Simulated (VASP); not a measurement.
Sc2NF2, 5 atoms in the cell. The cell holds a slab with vacuum, 5 atoms: a = 3.173 Å, b = 3.173 Å, c = 34.000 Å, α = 90.00°, β = 90.00°, γ = 120.00°. The cell was built by a generator and needn't be a form met in nature.

| Item | Value |
| --- | --- |
| Program | VASP 6.6.1 |
| Task | single point |
| Functional | PBE |
| Dispersion | D3(BJ) |
| Potentials or basis | VASP PAW PBE potentials, release 64 (Sc_sv, N, F) |
| Cutoff | 520 eV |
| k mesh | 15 × 15 × 1 |
| Occupations | gaussian, width 0.1 eV |
| Spin | no spin polarisation |
| Dipole correction | yes |
| Further INCAR settings | ALGO = Fast; EDIFF = 1e-07; NBANDS = 28 |

Potentials or basis: VASP PAW PBE potentials, release 64 (Sc_sv, N, F).

Command:

```bash
$ cat potpaw_PBE.64/Sc_sv/POTCAR potpaw_PBE.64/N/POTCAR potpaw_PBE.64/F/POTCAR > POTCAR
$ mpirun -np 1 vasp_std > vasp.out
```

Hardware: 1 thread of Intel(R) Xeon(R) Platinum 8488C (Sapphire Rapids) (shared host).

Problem. How long does it take, and how much memory?

Solution. Run time: 5.7 min on 1 thread of Intel(R) Xeon(R) Platinum 8488C (Sapphire Rapids) (shared host), peak memory 0.5 GiB. Counts: scf iterations 28, k points 27.
